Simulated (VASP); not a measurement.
# TiAs in VASP: further runs, part 2 of 2

VASP 6.6.1. Earlier steps stand in the parts before.

**3. Single point, LDA**

This run uses another cell than the first one, of 23.91 Å³/atom.

Input file INCAR:

```
SYSTEM = TiAs
PREC = Accurate
ENCUT = 500
EDIFF = 1E-6
ISMEAR = 0
SIGMA = 0.05
LREAL = .FALSE.
LASPH = .TRUE.
NELM = 120
ALGO = Normal
ISIF = 2
LWAVE = .FALSE.
LCHARG = .TRUE.
LELF = .TRUE.
LVHAR = .TRUE.
NBANDS = 16
GGA_COMPAT = .FALSE.
```

Input file KPOINTS:

```
Automatic mesh
0
G
  12 12 12
  0 0 0
```

Input file POSCAR:

```
TiAs
1.0
    0.0000000000      2.8807752709      2.8807752709
    2.8807752709      0.0000000000      2.8807752709
    2.8807752709      2.8807752709      0.0000000000
Ti As
1 1
Direct
    0.0000000000      0.0000000000      0.0000000000
    0.2500000000      0.2500000000      0.2500000000
```

Potentials or basis: VASP PAW LDA potentials, release 64 (Ti_sv, As).

Launch:

```sh
$ cat potpaw_LDA.64/Ti_sv/POTCAR potpaw_LDA.64/As/POTCAR > POTCAR
$ mpirun -np 1 vasp_std > vasp.out
```

OUTCAR:

```text
SYSTEM = TiAs
   PREC = Accurate
   ENCUT = 500
   EDIFF = 1E-6
   ISMEAR = 0
   LREAL = .FALSE.
   LASPH = .TRUE.
   NELM = 120
   ISIF = 2

 ion  position               nearest neighbor table
   1  0.000  0.000  0.000-   2 2.49   2 2.49   2 2.49   2 2.49
   2  0.250  0.250  0.250-   1 2.49   1 2.49   1 2.49   1 2.49

  LATTYP: Found a face centered cubic cell.
 ALAT       =     5.7615505418

  Lattice vectors:

 A1 = (   0.0000000000,   2.8807752709,   2.8807752709)
 A2 = (   2.8807752709,   0.0000000000,   2.8807752709)
 A3 = (   2.8807752709,   2.8807752709,   0.0000000000)

Analysis of symmetry for initial positions (statically):
=====================================================================
 Subroutine PRICEL returns:
 Original cell was already a primitive cell.

 Routine SETGRP: Setting up the symmetry group for a
 face centered cubic supercell.

 Subroutine GETGRP returns: Found 24 space group operations
 (whereof 24 operations were pure point group operations)
 out of a pool of 48 trial point group operations.

The static configuration has the point symmetry T_d .

Analysis of symmetry for dynamics (positions and initial velocities):
=====================================================================
 Subroutine PRICEL returns:
 Original cell was already a primitive cell.

 Routine SETGRP: Setting up the symmetry group for a
 face centered cubic supercell.

 Subroutine GETGRP returns: Found 24 space group operations
 (whereof 24 operations were pure point group operations)
 out of a pool of 48 trial point group operations.

The dynamic configuration has the point symmetry T_d .

 Subroutine INISYM returns: Found 24 space group operations
 (whereof 24 operations are pure point group operations),
 and found     1 'primitive' translations

----------------------------------------------------------------------------------------

                                     Primitive cell

  volume of cell :      47.8143

  direct lattice vectors                    reciprocal lattice vectors
     0.000000000  2.880775271  2.880775271    -0.173564389  0.173564389  0.173564389
     2.880775271  0.000000000  2.880775271     0.173564389 -0.173564389  0.173564389
     2.880775271  2.880775271  0.000000000     0.173564389  0.173564389 -0.173564389

  length of vectors
     4.074031458  4.074031458  4.074031458     0.300622340  0.300622340  0.300622340

  position of ions in fractional coordinates (direct lattice)
     0.000000000  0.000000000  0.000000000
     0.250000000  0.250000000  0.250000000

  ion indices of the primitive-cell ions
   primitive index   ion index
                 1           1
                 2           2

----------------------------------------------------------------------------------------

 KPOINTS: Automatic mesh

Automatic generation of k-mesh.
 Grid dimensions read from file:
 generate k-points for:   12   12   12

 Generating k-lattice:

  Cartesian coordinates                     Fractional coordinates (reciprocal lattice)
    -0.014463699  0.014463699  0.014463699     0.083333333  0.000000000  0.000000000
     0.014463699 -0.014463699  0.014463699     0.000000000  0.083333333  0.000000000
     0.014463699  0.014463699 -0.014463699     0.000000000  0.000000000  0.083333333

  Length of vectors
     0.025051862  0.025051862  0.025051862

  Shift w.r.t. Gamma in fractional coordinates (k-lattice)
     0.000000000  0.000000000  0.000000000

 Subroutine IBZKPT returns following result:
 ===========================================

 Found     72 irreducible k-points:

 Following reciprocal coordinates:
            Coordinates               Weight
  0.000000  0.000000  0.000000      1.000000
  0.083333  0.000000  0.000000      8.000000
  0.166667  0.000000  0.000000      8.000000
  0.250000  0.000000  0.000000      8.000000
  0.333333  0.000000  0.000000      8.000000
  0.416667  0.000000  0.000000      8.000000
[... 16 lines left out ...]
  0.500000  0.166667  0.000000     24.000000
 -0.416667  0.166667  0.000000     24.000000
 [... further k-points ...]
   k-points           NKPTS =     72   k-points in BZ     NKDIM =     72   number of bands    NBANDS=     16
   number of dos      NEDOS =    301   number of ions     NIONS =      2
   total plane-waves  NPLWV =  27000
   dimension x,y,z NGX =    30 NGY =   30 NGZ =   30
   dimension x,y,z NGXF=    60 NGYF=   60 NGZF=   60
   ions per type =               1   1
   NGX,Y,Z   is equivalent  to a cutoff of  12.24, 12.24, 12.24 a.u.
   NGXF,Y,Z  is equivalent  to a cutoff of  24.48, 24.48, 24.48 a.u.
 SYSTEM =  TiAs
   PREC   = accura    normal or accurate (medium, high low for compatibility)
   ISTART =      0    job   : 0-new  1-cont  2-samecut
   ICHARG =      2    charge: 1-file 2-atom 10-const
   ISPIN  =      1    spin polarized calculation?
   LNONCOLLINEAR =      F non collinear calculations
   LSORBIT =      F    spin-orbit coupling
   LASPH  =      T    aspherical Exc in radial PAW
   ENCUT  =  500.0 eV  36.75 Ry    6.06 a.u.   7.43  7.43  7.43*2*pi/ulx,y,z
   NELM   =    120;   NELMIN=  2; NELMDL= -5     # of ELM steps
   EDIFF  = 0.1E-05   stopping-criterion for ELM
   LREAL  =      F    real-space projection
   EDIFFG = 0.1E-04   stopping-criterion for IOM
   NSW    =      0    number of steps for IOM
   IBRION =     -1    ionic relax: 0-MD 1-quasi-New 2-CG
   NFREE  =      0    steps in history (QN), initial steepest desc. (CG)
   ISIF   =      2    stress and relaxation
   ISYM   =      2    0-nonsym 1-usesym 2-fastsym
   POTIM  = 0.5000    time-step for ionic-motion
   TEBEG  =    0.0;   TEEND  =   0.0 temperature during run
   PSTRESS=    0.0 pullay stress
   NELECT =      17.0000    total number of electrons
   NUPDOWN=      -1.0000    fix difference up-down
   EMIN   =  10.00;   EMAX   =-10.00  energy-range for DOS
   EFERMI =   0.00;   METHOD = LEGACY
   ISMEAR =     0;   SIGMA  =   0.05  broadening in eV -4-tet -1-fermi 0-gaus
   EFERMI_NEDOS =   21; number of points for ismear=-14 and -15
   IALGO  =     38    algorithm
   IMIX   =      4    mixing-type and parameters
     AMIX     =   0.40;   BMIX     =  1.00
     AMIX_MAG =   1.60;   BMIX_MAG =  1.00
  volume/ion in A,a.u.               =      23.91       161.33
  Fermi-wavevector in a.u.,A,eV,Ry     =   1.159770  2.191647 18.300731  1.345066
  Thomas-Fermi vector in A             =   2.296359
   LORBIT       =      0    0 simple, 1 ext, 2 COOP (PROOUT), +10 PAW based schemes
   GGA     = CA    functional components
   LHFCALC =     F    Hartree Fock is set to
   AEXX    =    0.0000 exact exchange contribution
   IVDW    =     0    specifies the selected vdW correction
   LEPSILON=     F    determine dielectric tensor
   LRPA    =     F    only Hartree local field effects (RPA)
 non-spin polarized calculation
 Gauss-broadening in eV      SIGMA  =   0.05
  energy-cutoff  :      500.00
  volume of cell :       47.81
 maximum number of plane-waves:      1243
 NGX is ok and might be reduce to    30
   NGX = 15   NGY = 15   NGZ = 15

 number of electron      16.9999992 magnetization

 Free energy of the ion-electron system (eV)
  ---------------------------------------------------
  ext. energy  EPLUGINS =         0.00000000
  ---------------------------------------------------
  free energy    TOTEN  =       -14.37196739 eV

  energy without entropy =      -14.36967434  energy(sigma->0) =      -14.37082087

 E-fermi :   4.4355     XC(G=0):  -9.7634

 val. band max:        4.4007122691   @ k =   0.3333   0.1667   0.0000
 cond. band min:       4.4557575201   @ k =  -0.2500   0.3333   0.0833
 fundamental gap:      0.0550452510
 Fermi energy:         4.4355361063

 k-point     1 :       0.0000    0.0000    0.0000
  band No.  band energies     occupation
      1     -52.4670      2.00000
      2     -29.1011      2.00000
      3     -29.1011      2.00000
      4     -29.1011      2.00000
      5      -6.9929      2.00000
      6       1.9759      2.00000
[... 8 lines left out ...]
     15      11.7975      0.00000
     16      11.7975      0.00000

 k-point     2 :       0.0833    0.0000    0.0000
  band No.  band energies     occupation
      1     -52.4669      2.00000
      2     -29.1031      2.00000
      3     -29.1014      2.00000
      4     -29.1014      2.00000
      5      -6.9396      2.00000
      6       1.8363      2.00000
[... 8 lines left out ...]
     15      11.7805      0.00000
     16      11.9430      0.00000
[... 387 lines left out ...]
      5      -6.0108      2.00000
      6       0.5948      2.00000
[... 8 lines left out ...]
     15      11.9965      0.00000
     16      13.2111      0.00000

 k-point    24 :      -0.4167    0.1667    0.0000
  band No.  band energies     occupation
      1     -52.4649      2.00000
      2     -29.1287      2.00000
      3     -29.1106      2.00000
      4     -29.1067      2.00000
      5      -5.9926      2.00000
      6       0.6141      2.00000
[... 8 lines left out ...]
     15      11.9566      0.00000
     16      13.0679      0.00000

 [... further k-points ...]
[... 5 lines left out ...]
  --------------------------------------------------------------------------------------
  -------------------------------------------------------------------------------------
  Total       -1.4339753     -1.4339753     -1.4339753      0.0000000      0.0000000      0.0000000
  in kB      -48.0500818    -48.0500818    -48.0500818      0.0000000      0.0000000      0.0000000
  external PRESSURE =     -48.0500818 kB  Pullay stress =       0.0000000 kB

 VOLUME and BASIS-vectors are now :
 -----------------------------------------------------------------------------
  energy-cutoff  :      500.00
  volume of cell :       47.81
      direct lattice vectors                 reciprocal lattice vectors
     0.000000000  2.880775271  2.880775271    -0.173564389  0.173564389  0.173564389
     2.880775271  0.000000000  2.880775271     0.173564389 -0.173564389  0.173564389
     2.880775271  2.880775271  0.000000000     0.173564389  0.173564389 -0.173564389

 POSITION                                       TOTAL-FORCE (eV/Angst)
 -----------------------------------------------------------------------------------
      0.00000      0.00000      0.00000        -0.000000     -0.000000     -0.000000
      1.44039      1.44039      1.44039         0.000000      0.000000      0.000000
 -----------------------------------------------------------------------------------
    total drift:                                0.000000      0.000000     -0.000000

  FREE ENERGIE OF THE ION-ELECTRON SYSTEM (eV)
  ---------------------------------------------------
  free  energy   TOTEN  =       -14.3719673918 eV

  energy  without entropy=      -14.3696743405  energy(sigma->0) =      -14.37082087
```

Run time: 74 s. Hardware: 1 thread of Intel Xeon (Emerald Rapids), shared host; peak memory 0.18 GiB.

Results:

```
Free energy            : -14.3720 eV
Pressure               : -4.8 GPa
Band gap on the k mesh : zero (an odd number of electrons rules out a gap without spin polarisation)
```

Caveat: the cell stands under tension; an odd number of electrons without spin polarisation forces a metal; a magnetic or distorted state may lie lower.

**4. Single point, PBE**

This run uses another cell than the first one, of 24.39 Å³/atom.

Input file INCAR:

```
  PREC = Accurate
  ENCUT = 500
  EDIFF = 1E-6
  ISMEAR = 0
  SIGMA = 0.05
  LREAL = False
  LASPH = True
  NELM = 120
  ALGO = Normal
  ISIF = 2
  LWAVE = False
  LCHARG = True
  GGA = PE
  LELF = True
  LVHAR = True
  NBANDS = 16
  GGA_COMPAT = False
```

Input file KPOINTS:

```
Automatic mesh
0
Gamma
  12 12 12
```

Input file POSCAR:

```
TiAs
1.0
    0.0000000000      2.9383907763      2.8807752709
    2.8807752709      0.0000000000      2.8807752709
    2.8807752709      2.9383907763      0.0000000000
Ti As
1 1
Direct
    0.0000000000      0.0000000000      0.0000000000
    0.2500000000      0.2500000000      0.2500000000
```

Potentials or basis: VASP PAW PBE potentials, release 64 (Ti_sv, As).

Launch:

```sh
$ cat potpaw_PBE.64/Ti_sv/POTCAR potpaw_PBE.64/As/POTCAR > POTCAR
$ mpirun -np 1 vasp_std > vasp.out
```

Run time: 2.3 min. Hardware: 1 thread of Intel Xeon 8481C, shared host; peak memory 0.26 GiB.

The run converged. Its results:

```yaml
Free_energy: -13.0708 eV
Pressure: -1.2 GPa
Band_gap_on_the_k_mesh: zero (an odd number of electrons rules out a gap without spin polarisation)
```

Stress tensor (GPa, compression positive):
```
-1.08  0.00  0.00
 0.00 -1.53  0.00
 0.00  0.00 -1.08
```

Levels at points of the mesh, in eV from the Fermi level:
```
           k point  band 7  band 8  band 9  band 10  band 11  band 12
(0.00, 0.00, 0.00)   -2.47   -2.47    0.34     0.41     2.76     4.34
(0.50, 0.00, 0.00)   -2.27   -2.18    0.55     0.56     0.67     2.67
(0.50, 0.50, 0.00)   -1.88   -1.84   -0.53     0.77     0.88     1.14
(0.50, 0.00, 0.50)   -1.77   -1.77   -0.59     0.79     0.81     1.17
```

Caveat: an odd number of electrons without spin polarisation forces a metal; a magnetic or distorted state may lie lower.

**5. Single point, PBE (25.58 Å³/atom)**

This run uses another cell than the first one, of 25.58 Å³/atom.

Input file INCAR:

```
ALGO = Normal ; EDIFF = 1E-6
ENCUT = 500 ; GGA = PE
GGA_COMPAT = F ; ISIF = 2
ISMEAR = 0 ; LASPH = T
LCHARG = F ; LREAL = F
LWAVE = F ; NBANDS = 16
NELM = 120 ; PREC = Accurate
SIGMA = 0.05
```

Input file KPOINTS:

```
k-points
0
Gamma
  12 12 12
```

Input file POSCAR:

```
TiAs
1.0
    0.0000000000      2.9464832248      2.9464832248
    2.9464832248      0.0000000000      2.9464832248
    2.9464832248      2.9464832248      0.0000000000
Ti As
1 1
Direct
    0.0000000000      0.0000000000      0.0000000000
    0.2500000000      0.2500000000      0.2500000000
```

Potentials or basis: VASP PAW PBE potentials, release 64 (Ti_sv, As).

Launch:

```sh
$ cat potpaw_PBE.64/Ti_sv/POTCAR potpaw_PBE.64/As/POTCAR > POTCAR
$ mpirun -np 1 vasp_std > vasp.out
```

OUTCAR:

```text
EDIFF = 1E-6
   ENCUT = 500
   GGA = PE
   ISIF = 2
   ISMEAR = 0
   LASPH = T
   LREAL = F
   NELM = 120
   PREC = Accurate

 ion  position               nearest neighbor table
   1  0.000  0.000  0.000-   2 2.55   2 2.55   2 2.55   2 2.55
   2  0.250  0.250  0.250-   1 2.55   1 2.55   1 2.55   1 2.55

  LATTYP: Found a face centered cubic cell.
 ALAT       =     5.8929664496

  Lattice vectors:

 A1 = (   0.0000000000,   2.9464832248,   2.9464832248)
 A2 = (   2.9464832248,   0.0000000000,   2.9464832248)
 A3 = (   2.9464832248,   2.9464832248,   0.0000000000)

Analysis of symmetry for initial positions (statically):
=====================================================================
 Subroutine PRICEL returns:
 Original cell was already a primitive cell.

 Routine SETGRP: Setting up the symmetry group for a
 face centered cubic supercell.

 Subroutine GETGRP returns: Found 24 space group operations
 (whereof 24 operations were pure point group operations)
 out of a pool of 48 trial point group operations.

[... 155 lines left out ...]
  ---------------------------------------------------
  ext. energy  EPLUGINS =         0.00000000
  ---------------------------------------------------
  free energy    TOTEN  =       -13.03027604 eV

  energy without entropy =      -13.02720024  energy(sigma->0) =      -13.02873814

 E-fermi :   4.1089     XC(G=0):  -9.2225

 val. band max:        4.1084545348   @ k =  -0.2500   0.3333   0.0833
 cond. band min:       4.1202071464   @ k =  -0.4167   0.2500   0.0833
 fundamental gap:      0.0117526117
 Fermi energy:         4.1089234743

 k-point     1 :       0.0000    0.0000    0.0000
  band No.  band energies     occupation
      1     -53.6523      2.00000
      2     -29.8931      2.00000
      3     -29.8931      2.00000
      4     -29.8931      2.00000
      5      -7.1279      2.00000
      6       1.7106      2.00000
[... 433 lines left out ...]
      3     -29.8996      2.00000
      4     -29.8970      2.00000
      5      -6.2438      2.00000
      6       0.4037      2.00000
[... 8 lines left out ...]
     15      11.1454      0.00000
     16      12.3064      0.00000

 [... further k-points ...]
[... 5 lines left out ...]
  --------------------------------------------------------------------------------------
  -------------------------------------------------------------------------------------
  Total       -1.3405120     -1.3405120     -1.3405120      0.0000000      0.0000000      0.0000000
  in kB      -41.9797037    -41.9797037    -41.9797037      0.0000000      0.0000000      0.0000000
  external PRESSURE =     -41.9797037 kB  Pullay stress =       0.0000000 kB

 VOLUME and BASIS-vectors are now :
 -----------------------------------------------------------------------------
  energy-cutoff  :      500.00
  volume of cell :       51.16
      direct lattice vectors                 reciprocal lattice vectors
     0.000000000  2.946483225  2.946483225    -0.169693822  0.169693822  0.169693822
     2.946483225  0.000000000  2.946483225     0.169693822 -0.169693822  0.169693822
     2.946483225  2.946483225  0.000000000     0.169693822  0.169693822 -0.169693822

 POSITION                                       TOTAL-FORCE (eV/Angst)
 -----------------------------------------------------------------------------------
      0.00000      0.00000      0.00000        -0.000000     -0.000000     -0.000000
      1.47324      1.47324      1.47324         0.000000      0.000000      0.000000
 -----------------------------------------------------------------------------------
    total drift:                                0.000000      0.000000      0.000000

  FREE ENERGIE OF THE ION-ELECTRON SYSTEM (eV)
  ---------------------------------------------------
  free  energy   TOTEN  =       -13.0302760370 eV

  energy  without entropy=      -13.0272002369  energy(sigma->0) =      -13.02873814
```

Wall time 87 s (1 thread of Intel Xeon 8481C, shared host); peak memory 0.21 GiB.

What came out:

* Free energy: -13.0303 eV
* Pressure: -4.2 GPa
* Band gap on the k mesh: zero (an odd number of electrons rules out a gap without spin polarisation)

Caveat: the cell stands under tension; an odd number of electrons without spin polarisation forces a metal; a magnetic or distorted state may lie lower.

**6. Single point, PBE (21.51 Å³/atom)**

This run uses another cell than the first one, of 21.51 Å³/atom.

INCAR is that of step 5.

KPOINTS is that of step 5.

Input file POSCAR:

```
TiAs
1.0
    0.0000000000      2.7812074874      2.7812074874
    2.7812074874      0.0000000000      2.7812074874
    2.7812074874      2.7812074874      0.0000000000
Ti As
1 1
Direct
    0.0000000000      0.0000000000      0.0000000000
    0.2500000000      0.2500000000      0.2500000000
```

Potentials or basis: VASP PAW PBE potentials, release 64 (Ti_sv, As).

Launch:

```sh
$ cat potpaw_PBE.64/Ti_sv/POTCAR potpaw_PBE.64/As/POTCAR > POTCAR
$ mpirun -np 1 vasp_std > vasp.out
```

Wall time 41 s (1 thread of Intel Xeon 8481C, shared host); peak memory 0.2 GiB.

The run converged. Its results:

```yaml
Free_energy: -12.9356 eV
Pressure: 9.9 GPa
Band_gap_on_the_k_mesh: zero (an odd number of electrons rules out a gap without spin polarisation)
```

Levels at points of the mesh, in eV from the Fermi level:
```
           k point  band 5  band 6  band 7  band 8  band 9  band 10  band 11  band 12
(0.00, 0.00, 0.00)  -11.86   -2.70   -2.70   -2.70    0.46     0.46     3.39     5.20
(0.50, 0.00, 0.00)  -10.75   -4.43   -2.40   -2.40    0.70     0.70     0.86     3.21
(0.50, 0.50, 0.00)  -10.37   -4.53   -1.85   -1.85   -0.73     1.00     1.10     1.39
```

Caveat: the cell stands under pressure; an odd number of electrons without spin polarisation forces a metal; a magnetic or distorted state may lie lower.

**7. The runs side by side**

```tsv
level	potentials or basis	cell	gap on the mesh (eV)	pressure (GPa)
PBE	VASP PAW PBE potentials, release 64 (Ti_sv, As)	a = 4.128 Å, angles 60.0°, 2 atoms	none	-2.5
LDA	VASP PAW LDA potentials, release 64 (Ti_sv, As)	a = 4.074 Å, angles 60.0°, 2 atoms	none	-4.8
PBE	VASP PAW PBE potentials, release 64 (Ti_sv, As)	a = 4.115, b = 4.074 Å, angles 60.3, 59.3, 60.3°, 2 atoms	none	-1.2
PBE	VASP PAW PBE potentials, release 64 (Ti_sv, As)	a = 4.167 Å, angles 60.0°, 2 atoms	none	-4.2
PBE	VASP PAW PBE potentials, release 64 (Ti_sv, As)	a = 3.933 Å, angles 60.0°, 2 atoms	none	9.9
```

Alike in all rows: task single point; no spin polarisation; k mesh 12 × 12 × 12; cutoff (eV) 500; smearing gaussian 0.05 eV.

Caveats: an odd number of electrons without spin polarisation forces a metal; a magnetic or distorted state may lie lower; the cell stands under tension (at least some runs); the cell stands under pressure (at least some runs).

Total energies depend on the potentials used, so only differences within one code and one set of settings carry meaning.

The gap in the log of VASP goes by the Fermi energy; the results here count the filled bands.